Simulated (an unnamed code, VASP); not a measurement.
# Cross-check of GaN ((9,0) GaN nanotube) between VASP and the unnamed code

One calculation is typed for both programs; each brings its own data sets. How far apart do they land? Of the first pair: The structure shown is the start of the unnamed-code relaxation below; VASP solves that cell, so the two are compared at the walk's first step.

Calculated with the unnamed code; plane waves, with VASP 6.6.1 beside it; PBE.

## Step 1: The starting structure

The cell holds 36 atoms: 18 Ga and 18 N. Cell: a = 15.980 Å, b = 15.840 Å, c = 5.550 Å, α = 90.0°, β = 90.0°, γ = 90.0°. Vacuum lies along a and b. The structure's axis is c.

As a file:

```xyz
36
Lattice="15.9800 0.0000 0.0000 0.0000 15.8400 0.0000 0.0000 0.0000 5.5500" Properties=species:S:1:pos:R:3
Ga    3.6768    9.4898    0.0000
Ga    3.6768    6.3502    0.0000
Ga    5.6949   11.8949    0.0000
Ga    5.6949    3.9451    0.0000
Ga    8.7868   12.4401    0.0000
Ga    8.7868    3.3999    0.0000
Ga   11.5058   10.8703    0.0000
Ga   11.5058    4.9697    0.0000
Ga   12.5796    7.9200    0.0000
Ga    3.4000    7.9200    2.7750
Ga    4.4738   10.8703    2.7750
Ga    4.4738    4.9697    2.7750
Ga    7.1928   12.4401    2.7750
Ga    7.1928    3.3999    2.7750
Ga   10.2847   11.8949    2.7750
Ga   10.2847    3.9451    2.7750
Ga   12.3028    9.4898    2.7750
Ga   12.3028    6.3502    2.7750
N     3.6768    9.4898    1.8500
N     3.6768    6.3502    1.8500
N     5.6949   11.8949    1.8500
N     5.6949    3.9451    1.8500
N     8.7868   12.4401    1.8500
N     8.7868    3.3999    1.8500
N    11.5058   10.8703    1.8500
N    11.5058    4.9697    1.8500
N    12.5796    7.9200    1.8500
N     3.4000    7.9200    4.6250
N     4.4738   10.8703    4.6250
N     4.4738    4.9697    4.6250
N     7.1928   12.4401    4.6250
N     7.1928    3.3999    4.6250
N    10.2847   11.8949    4.6250
N    10.2847    3.9451    4.6250
N    12.3028    9.4898    4.6250
N    12.3028    6.3502    4.6250
```

## Step 2: unnamed code: relaxation, PBE

The unnamed code runs on its default PAW (the set named soft_2) files.

The two programs are compared at the cell with which this relaxation starts, whose forces are those of its first step.

input.yaml

```yaml
crystal:
  lattice:
    - [15.98, 0.0, 0.0]
    - [0.0, 15.84, 0.0]
    - [0.0, 0.0, 5.55]
  atoms:
    - { symbol: Ga, position: [0.230087584, 0.599109343, 0.0] }
    - { symbol: Ga, position: [0.230087584, 0.400901197, 0.0] }
    - { symbol: Ga, position: [0.356377129, 0.750945592, 0.0] }
    - { symbol: Ga, position: [0.356377129, 0.249064948, 0.0] }
    - { symbol: Ga, position: [0.549863938, 0.785364076, 0.0] }
    - { symbol: Ga, position: [0.549863938, 0.214646465, 0.0] }
    - { symbol: Ga, position: [0.720013382, 0.686260003, 0.0] }
    - { symbol: Ga, position: [0.720013382, 0.313750538, 0.0] }
    - { symbol: Ga, position: [0.787210645, 0.50000527, 0.0] }
    - { symbol: "N", position: [0.230087584, 0.599109343, 0.333333333] }
    - { symbol: "N", position: [0.230087584, 0.400901197, 0.333333333] }
    - { symbol: "N", position: [0.356377129, 0.750945592, 0.333333333] }
    - { symbol: "N", position: [0.356377129, 0.249064948, 0.333333333] }
    - { symbol: "N", position: [0.549863938, 0.785364076, 0.333333333] }
    - { symbol: "N", position: [0.549863938, 0.214646465, 0.333333333] }
    - { symbol: "N", position: [0.720013382, 0.686260003, 0.333333333] }
    - { symbol: "N", position: [0.720013382, 0.313750538, 0.333333333] }
    - { symbol: "N", position: [0.787210645, 0.50000527, 0.333333333] }
    - { symbol: Ga, position: [0.212765957, 0.50000527, 0.5] }
    - { symbol: Ga, position: [0.279963221, 0.686260003, 0.5] }
    - { symbol: Ga, position: [0.279963221, 0.313750538, 0.5] }
    - { symbol: Ga, position: [0.450112665, 0.785364076, 0.5] }
    - { symbol: Ga, position: [0.450112665, 0.214646465, 0.5] }
    - { symbol: Ga, position: [0.643599473, 0.750945592, 0.5] }
    - { symbol: Ga, position: [0.643599473, 0.249064948, 0.5] }
    - { symbol: Ga, position: [0.769889018, 0.599109343, 0.5] }
    - { symbol: Ga, position: [0.769889018, 0.400901197, 0.5] }
    - { symbol: "N", position: [0.212765957, 0.50000527, 0.833333333] }
    - { symbol: "N", position: [0.279963221, 0.686260003, 0.833333333] }
    - { symbol: "N", position: [0.279963221, 0.313750538, 0.833333333] }
    - { symbol: "N", position: [0.450112665, 0.785364076, 0.833333333] }
    - { symbol: "N", position: [0.450112665, 0.214646465, 0.833333333] }
    - { symbol: "N", position: [0.643599473, 0.750945592, 0.833333333] }
    - { symbol: "N", position: [0.643599473, 0.249064948, 0.833333333] }
    - { symbol: "N", position: [0.769889018, 0.599109343, 0.833333333] }
    - { symbol: "N", position: [0.769889018, 0.400901197, 0.833333333] }
kpoints:
  mp_grid: { grid: [1, 1, 15] }
scf:
  occupations: { method: fermi_dirac, width: 0.05 }
hamiltonian:
  xc: pbe
relax:
  cell: { fix: [a, b, alpha, beta, gamma] }
  max_steps: 45
  f_tol: 0.03
```

Launch:

```
$ dft run input.yaml --threads 4 --pin off --max-ram 16384MiB --backend cpu --events-out ev --progress --plain --runs-dir out
```

Numbers of over 12 decimals in the logs are rounded to 6 here.

What it wrote:

```text
Engine: dft, aarch64-unknown-linux-gnu
Pseudopotentials: kind: paw
Pseudopotential: Ga, paw, valence charge 13, recommended cutoff 420 eV (normal), Ga.paw
Pseudopotential: N, paw, valence charge 5, recommended cutoff 420 eV (normal), N.paw
Functional definition: PBE
  parameter kappa = 0.804
  parameter beta = 0.066725
  exchange = pbe_x(kappa = kappa, mu = beta*pi^2/3)
  correlation = pbe_c(beta = beta)
Crystal: 36 atoms, lattice volume = 1404.834 Å³
Basis set: ecut = 420 eV, 27503 PW (Γ), exchange–correlation on 216×216×80 points (8 copies of the dense FFT grid, shifted against one another)
Bands: 198, of which v1, the nominal top of the filled ones, is band 162 counted from 1 (161 counted from 0)
Symmetry: 4 space group operations
Space group: Pmc21 (ITA 26), of the structure as read, at distance tolerance 1.1e-4 Å
k-points: 8 of 15 (time reversal used)
Non-local potential: Ga, projectors of the file, l = 0: 2, l = 1: 2, l = 2: 3, l = 3: 1
Non-local potential: N, projectors of the file, l = 0: 2, l = 1: 2, l = 2: 1
PAW form: soft (Blöchl's): semilocal exchange-correlation on the pseudo side does not see the compensation charge
PAW one-centre angular grid: Ga, 590 points (default); XC on 64 Gauss nodes
PAW one-centre angular grid: N, 110 points (default); XC on 64 Gauss nodes
Initial density: superposition of atomic densities (neutral atoms: chi_scale 0, normalization atom), corrected by the library's trained network
Initial wavefunctions: pseudopotential atomic-orbital guess
Functional: x = pbe(κ = 0.804, μ = 0.219515), c = pbe(β = 0.066725)
SCF iter   1: F=—  HF=-75007.367196 eV  |F-HF|=—  |Δ(HF+E_count)|=         —  Δρ=2.03e-3  dr2=4.00e-2  ethr=1.77e-3  ⟨swp⟩=6.0  Hψ=6651  notcnv=0  defer=50
preconditioner: auto → Resta (q_TF=auto, 2.137 Å⁻¹)  ε∞=2.5  [insulator: Δε(μ)=1.882 eV  Ē_g=14.766 eV  σ=0.050 eV  W_gap=1.00  n_scr=234 (ndim 8)  ℏωp=17.8 eV  f_vac=0.593  D(μ)=0.00/eV (n_scr^D=0)  ε∞_Penn≈2.5  vacuum switching on, ρ_ref=1.6e-2 e/Å³]
SCF iter   2: F=—  HF=-75007.382519 eV  |F-HF|=—  |Δ(HF+E_count)|=   1.53e-2  Δρ=8.70e-4  dr2=5.97e-3  ethr=1.24e-5  ⟨swp⟩=2.0  Hψ=2303  notcnv=0  defer=243
SCF iter   3: F=—  HF=-75007.389509 eV  |F-HF|=—  |Δ(HF+E_count)|=   6.99e-3  Δρ=4.13e-4  dr2=1.46e-3  ethr=1.84e-6  ⟨swp⟩=2.0  Hψ=1801  notcnv=0  defer=243
SCF iter   4: F=—  HF=-75007.390985 eV  |F-HF|=—  |Δ(HF+E_count)|=   1.48e-3  Δρ=7.74e-5  dr2=5.86e-5  ethr=4.52e-7  ⟨swp⟩=2.0  Hψ=2663  notcnv=0  defer=243
SCF iter   5: F=—  HF=-75007.391126 eV  |F-HF|=—  |Δ(HF+E_count)|=   1.41e-4  Δρ=2.83e-5  dr2=8.29e-6  ethr=1.81e-8  ⟨swp⟩=2.0  Hψ=2635  notcnv=0  defer=243
SCF iter   6: F=—  HF=-75007.391135 eV  |F-HF|=—  |Δ(HF+E_count)|=   9.00e-6  Δρ=8.38e-6  dr2=1.03e-6  ethr=2.56e-9  ⟨swp⟩=2.0  Hψ=2635  notcnv=0  defer=243
SCF iter   7: F=—  HF=-75007.391136 eV  |F-HF|=—  |Δ(HF+E_count)|=   1.07e-6  Δρ=3.51e-6  dr2=1.99e-7  ethr=3.19e-10  ⟨swp⟩=2.0  Hψ=2635  notcnv=0  defer=243
SCF iter   8: F=-75007.391136 eV  HF=-75007.391136 eV  |F-HF|=1.41e-8  |Δ(HF+E_count)|=   2.14e-9  Δρ=1.35e-6  dr2=2.04e-8  ethr=3.09e-11  ⟨swp⟩=4.0  Hψ=4677  notcnv=0
SCF 1 converged in 8 iterations: F = -75007.391136 eV  dr2 = 2.04e-8
  greatest PAW one-centre occupation: 0.996 electrons in one spin orbital (limit 2), on the Ga atom at site 4 (counted from 0), in its partial waves of l = 2
relax step   1: F+E_penalty+E_count = -75007.39113640 eV  Δ(F+E_penalty+E_count) = +0.000e0 eV  max|allowed force component| = 5.446e-1 eV/Å  Δτ_max = 0.0000 Å  P = +1.009 GPa  Ω = 1404.834 Å³  fix = [a, b, alpha, beta, gamma]  reactions: a +1.151, b +1.152 GPa  (8 SCF iters, dr2 threshold 1.00e-7 eV, accepted)
[...]
relax step   4: F+E_penalty+E_count = -75008.00375193 eV  Δ(F+E_penalty+E_count) = -1.408e-3 eV  max|allowed force component| = 4.929e-3 eV/Å  Δτ_max = 0.0060 Å  P = +0.006 GPa  Ω = 1401.254 Å³  energy of the carried Pulay correction = +3.103e-3 eV  fix = [a, b, alpha, beta, gamma]  reactions: a -0.000, b +0.002 GPa  (7 SCF iters, dr2 threshold 2.23e-8 eV, accepted)
[...]
relax step   5: F+E_penalty+E_count = -75008.00103912 eV  Δ(F+E_penalty+E_count) = +2.713e-3 eV  max|allowed force component| = 4.786e-3 eV/Å  Δτ_max = 0.0000 Å  P = +0.003 GPa  Ω = 1401.254 Å³  fix = [a, b, alpha, beta, gamma]  reactions: a +0.001, b +0.003 GPa  stress off target by 5.74e-3 GPa on what of the cell is left free  SCF on the basis re-selected at this cell (its energy is not comparable with the rows above)  (5 SCF iters)
basis re-selected at this cell: Δ(F+E_penalty+E_count) = +2.713e-3 eV, ΔP = -0.003 GPa vs the last step (what re-selecting the basis moved, of the pressure what is left beyond the Pulay correction that the steps carried, after the strain that the cell walked since its last selection, with what the two solves' SCF thresholds leave and, on support functions, any second-order correction that the steps lacked; it is no m [...]
SCF converged after 5 iterations
Free energy (F): -75008.001039 eV
Harris-Foulkes:  -75008.001039 eV  (|F-HF|=5.82e-11)
Internal energy: -75008.001039 eV  (E = F + TS)
E sigma→0 (E₀):  -75008.001039 eV
Fermi energy:    -0.052783 eV
--- Per-component energies (eV) ---
  E_band       = -3495.748126
  E_kinetic    = 4397.870577
  E_local      = -110083.984857  (includes V_loc(G=0)·N_el)
  E_nonlocal   = 8512.086660
  E_hartree    = 51936.596522
  E_xc         = -2298.519876
  E_vxc        = -2383.628034  (∫ρ·V_xc dr)
  E_paw        = -38129.971283  (= ΣΔE_a)
  E_vpaw       = -7811.285099  (= ΣTr[D̂ρ^β])
  E_aug_tail   = -0.000731  (compensation charges beyond the density's cutoff)
  E_ewald      = 10657.921948
  E_smearing   = -0.000000  (= −TS)
  E_closure    = -0.000000  (closes the sum)
  Σ components = -75008.001039   (vs F -75008.001039, Δ=0.00e0)
--- Forces (eV/Å), atoms counted from 1 ---
  atom   1  Ga    -0.00321714     0.00122811    -0.00457572
  atom   2  Ga    -0.00321714    -0.00122811    -0.00457572
  atom   3  Ga    -0.00173369     0.00301061    -0.00473142
  atom   4  Ga    -0.00173369    -0.00301061    -0.00473142
  atom   5  Ga     0.00053643     0.00326597    -0.00476538
  atom   6  Ga     0.00053643    -0.00326597    -0.00476538
  atom   7  Ga     0.00280854     0.00230111    -0.00469830
  atom   8  Ga     0.00280854    -0.00230111    -0.00469830
  atom   9  Ga     0.00311168     0.00000000    -0.00440576
  atom  10  N      0.00193304    -0.00051734     0.00453087
  atom  11  N      0.00193304     0.00051734     0.00453087
  atom  12  N      0.00135312    -0.00211221     0.00475638
  atom  13  N      0.00135312     0.00211221     0.00475638
  atom  14  N     -0.00048524    -0.00258771     0.00478571
  atom  15  N     -0.00048524     0.00258771     0.00478571
  atom  16  N     -0.00195929    -0.00138623     0.00468149
  atom  17  N     -0.00195929     0.00138623     0.00468149
  atom  18  N     -0.00161425     0.00000000     0.00443916
  atom  19  Ga    -0.00311168     0.00000000    -0.00440576
  atom  20  Ga    -0.00280854     0.00230111    -0.00469830
  atom  21  Ga    -0.00280854    -0.00230111    -0.00469830
  atom  22  Ga    -0.00053643     0.00326597    -0.00476538
  atom  23  Ga    -0.00053643    -0.00326597    -0.00476538
  atom  24  Ga     0.00173369     0.00301061    -0.00473142
[...]
atom  29  N      0.00195929    -0.00138623     0.00468149
  atom  30  N      0.00195929     0.00138623     0.00468149
  atom  31  N      0.00048524    -0.00258771     0.00478571
  atom  32  N      0.00048524     0.00258771     0.00478571
  atom  33  N     -0.00135312    -0.00211221     0.00475638
  atom  34  N     -0.00135312     0.00211221     0.00475638
  atom  35  N     -0.00193304    -0.00051734     0.00453087
  atom  36  N     -0.00193304     0.00051734     0.00453087
  max |Σ_I F_I| component: 1.33e-6 eV/Å
--- Stress (GPa, compression-positive) ---
        0.001487      -0.000000       0.000000
       -0.000000       0.003269      -0.000000
        0.000000      -0.000000       0.005740
  P = ⅓ Tr σ = 0.0035 GPa (0.035 kbar)
--- Relaxed structure (4 steps of the walk, 4 accepted, 1 SCFs on fresh bases) ---
  F+E_penalty+E_count = -75008.00103912 eV   max|allowed force component| = 4.786e-3 eV/Å   (the final SCF, on the basis selected at the relaxed cell)
  cell:  # Å, volume = 1401.2540 Å³
    - [15.98, 0.0, 0.0]
    - [0.0, 15.84, 0.0]
    - [0.0, 0.0, 5.535858]
  atoms:
    - { symbol: Ga, position: [0.229476, 0.599273, -0.0007082] }
    - { symbol: Ga, position: [0.229476, 0.400727, -0.0007082] }
    - { symbol: Ga, position: [0.356102, 0.751294, -0.000713542] }
    - { symbol: Ga, position: [0.356102, 0.248706, -0.000713542] }
    - { symbol: Ga, position: [0.549955, 0.785734, -0.000717492] }
    - { symbol: Ga, position: [0.549955, 0.214266, -0.000717492] }
    - { symbol: Ga, position: [0.720465, 0.686541, -0.000711552] }
    - { symbol: Ga, position: [0.720465, 0.313459, -0.000711552] }
    - { symbol: Ga, position: [0.787905, 0.500000, -0.000709983] }
    - { symbol: N, position: [0.222251, 0.601932, 0.334051] }
    - { symbol: N, position: [0.222251, 0.398068, 0.334051] }
    - { symbol: N, position: [0.352260, 0.758018, 0.334044] }
    - { symbol: N, position: [0.352260, 0.241982, 0.334044] }
    - { symbol: N, position: [0.551286, 0.793362, 0.334037] }
    - { symbol: N, position: [0.551286, 0.206638, 0.334037] }
    - { symbol: N, position: [0.726356, 0.691533, 0.334046] }
    - { symbol: N, position: [0.726356, 0.308467, 0.334046] }
    - { symbol: N, position: [0.795602, 0.500000, 0.334058] }
    - { symbol: Ga, position: [0.212072, 0.500000, 0.499290] }
    - { symbol: Ga, position: [0.279512, 0.686541, 0.499288] }
    - { symbol: Ga, position: [0.279512, 0.313459, 0.499288] }
    - { symbol: Ga, position: [0.450022, 0.785734, 0.499283] }
    - { symbol: Ga, position: [0.450022, 0.214266, 0.499283] }
    - { symbol: Ga, position: [0.643875, 0.751294, 0.499286] }
    - { symbol: Ga, position: [0.643875, 0.248706, 0.499286] }
    - { symbol: Ga, position: [0.770500, 0.599273, 0.499292] }
    - { symbol: Ga, position: [0.770500, 0.400727, 0.499292] }
    - { symbol: N, position: [0.204375, 0.500000, 0.834058] }
    - { symbol: N, position: [0.273620, 0.691533, 0.834046] }
    - { symbol: N, position: [0.273620, 0.308467, 0.834046] }
    - { symbol: N, position: [0.448691, 0.793362, 0.834037] }
    - { symbol: N, position: [0.448691, 0.206638, 0.834037] }
    - { symbol: N, position: [0.647717, 0.758018, 0.834044] }
    - { symbol: N, position: [0.647717, 0.241982, 0.834044] }
    - { symbol: N, position: [0.777726, 0.601932, 0.834051] }
    - { symbol: N, position: [0.777726, 0.398068, 0.834051] }
```

It took 6.8 min on 4 threads of Arm Neoverse V1, shared host; peak memory 5.1 GiB.

## Step 3: VASP: single point, PBE, start cell, pair 1

The same cell, functional, mesh and smearing now go to VASP, with its own data sets.

Lines of VASP's logs that name or quote its potential files are left out.

INCAR

```
SYSTEM = GaN
PREC = Accurate
ENCUT = 520
EDIFF = 1E-06
NELM = 120
ISMEAR = -1
SIGMA = 0.05
LREAL = Auto
ALGO = Normal
GGA = PE
NBANDS = 188
LORBIT = 11
LWAVE = .FALSE.
LCHARG = .FALSE.
ISIF = 2
LASPH = .TRUE.
GGA_COMPAT = .FALSE.
EFERMI = MIDGAP
KPAR = 4
```

POSCAR

```
GaN
1.0
   15.9800000000      0.0000000000      0.0000000000
    0.0000000000     15.8400000000      0.0000000000
    0.0000000000      0.0000000000      5.5500000000
Ga N
18 18
Direct
    0.2300876095      0.5991041035      0.0000000000
    0.2300876095      0.4008958965      0.0000000000
    0.3563771589      0.7509403409      0.0000000000
    0.3563771589      0.2490596591      0.0000000000
    0.5498639549      0.7853587753      0.0000000000
    0.5498639549      0.2146412247      0.0000000000
    0.7200133917      0.6862547348      0.0000000000
    0.7200133917      0.3137452652      0.0000000000
    0.7872106383      0.5000000000      0.0000000000
    0.2127659574      0.5000000000      0.5000000000
    0.2799632040      0.6862547348      0.5000000000
    0.2799632040      0.3137452652      0.5000000000
    0.4501126408      0.7853587753      0.5000000000
    0.4501126408      0.2146412247      0.5000000000
    0.6435994994      0.7509403409      0.5000000000
    0.6435994994      0.2490596591      0.5000000000
    0.7698890488      0.5991041035      0.5000000000
    0.7698890488      0.4008958965      0.5000000000
    0.2300876095      0.5991041035      0.3333333333
    0.2300876095      0.4008958965      0.3333333333
    0.3563771589      0.7509403409      0.3333333333
    0.3563771589      0.2490596591      0.3333333333
    0.5498639549      0.7853587753      0.3333333333
    0.5498639549      0.2146412247      0.3333333333
    0.7200133917      0.6862547348      0.3333333333
    0.7200133917      0.3137452652      0.3333333333
    0.7872106383      0.5000000000      0.3333333333
    0.2127659574      0.5000000000      0.8333333333
    0.2799632040      0.6862547348      0.8333333333
    0.2799632040      0.3137452652      0.8333333333
    0.4501126408      0.7853587753      0.8333333333
    0.4501126408      0.2146412247      0.8333333333
    0.6435994994      0.7509403409      0.8333333333
    0.6435994994      0.2490596591      0.8333333333
    0.7698890488      0.5991041035      0.8333333333
    0.7698890488      0.4008958965      0.8333333333
```

KPOINTS

```
Automatic mesh
0
Gamma
1 1 15
0 0 0
```

Potentials, in the order of the species: Ga_d and N (PBE family, release 64).

Launch:

```
$ mpirun -np 4 vasp_std
```

What it wrote:

```text
[banner, memory and clock lines left out]
running    4 mpi-ranks, on    1 nodes
[...]
LDA part: xc-table for (Slater+PW92), standard interpolation
 POSCAR, INCAR and KPOINTS ok, starting setup
[...]
entering main loop
       N       E                     dE             d eps       ncg     rms          rms(c)
DAV:   1     0.418186881765E+04    0.41819E+04   -0.13873E+05  3128   0.203E+03
DAV:   2     0.831586922150E+03   -0.33503E+04   -0.32618E+04  3432   0.552E+02
DAV:   3    -0.867905617226E+02   -0.91838E+03   -0.87887E+03  3936   0.237E+02
DAV:   4    -0.245743974309E+03   -0.15895E+03   -0.15672E+03  4016   0.872E+01
[...]
DAV:  23    -0.203876122371E+03   -0.17251E-05   -0.10413E-06  2160   0.700E-03    0.177E-03
DAV:  24    -0.203876124037E+03   -0.16662E-05   -0.52293E-07  2160   0.607E-03    0.634E-04
DAV:  25    -0.203876124558E+03   -0.52165E-06   -0.29544E-07  2120   0.469E-03
   1 F= -.20387612E+03 E0= -.20387612E+03  d E =-.390673E-08
```

From OUTCAR (step 3):

```text
  Total        9.3466546      9.3585369      5.1085094      0.0000000      0.0000000      0.0000000
  in kB       10.6596229     10.6731743      5.8261256      0.0000000      0.0000000      0.0000000
  external PRESSURE =       9.0529743 kB  Pullay stress =       0.0000000 kB

 POSITION                                       TOTAL-FORCE (eV/Angst)
 -----------------------------------------------------------------------------------
      3.67680      9.48981      0.00000         0.285828     -0.101851      0.182004
      3.67680      6.35019      0.00000         0.285828      0.101851      0.182004
      5.69491     11.89489      0.00000         0.152762     -0.261190      0.179543
      5.69491      3.94511      0.00000         0.152762      0.261190      0.179543
      8.78683     12.44008      0.00000        -0.052568     -0.300768      0.178693
      8.78683      3.39992      0.00000        -0.052568      0.300768      0.178693
     11.50581     10.87027      0.00000        -0.233981     -0.193705      0.180010
     11.50581      4.96973      0.00000        -0.233981      0.193705      0.180010
     12.57963      7.92000      0.00000        -0.301786     -0.000000      0.180112
      3.40000      7.92000      2.77500         0.301786     -0.000000      0.180112
      4.47381     10.87027      2.77500         0.233981     -0.193705      0.180010
      4.47381      4.96973      2.77500         0.233981      0.193705      0.180010
      7.19280     12.44008      2.77500         0.052568     -0.300768      0.178693
      7.19280      3.39992      2.77500         0.052568      0.300768      0.178693
[...]
-----------------------------------------------------------------------------------
    total drift:                               -0.005853     -0.000000      0.011044

  FREE ENERGIE OF THE ION-ELECTRON SYSTEM (eV)
  ---------------------------------------------------
  free  energy   TOTEN  =      -203.8761245584 eV

  energy  without entropy=     -203.8761245545  energy(sigma->0) =     -203.87612456

[... 3 further parts left out ...]
[key lines of the parts left out:]
E-fermi :  -1.1965
```

(Continued in part 2 of 2.)

[Lines on the potential files, build, host, timing and source positions are cut from VASP's logs without a mark.]

[Logs are printed without paths, hosts, clocks, repeated set-up lines and the standing remarks that a program may print on its own settings, such as how far it seeks lower states.]

[Hosts, paths, dates, database ids (printed as entryN), source tags and the programs' standing remarks are cut or masked in the printed files.]

[VASP runs that did not converge can be left out without a line of their own.]
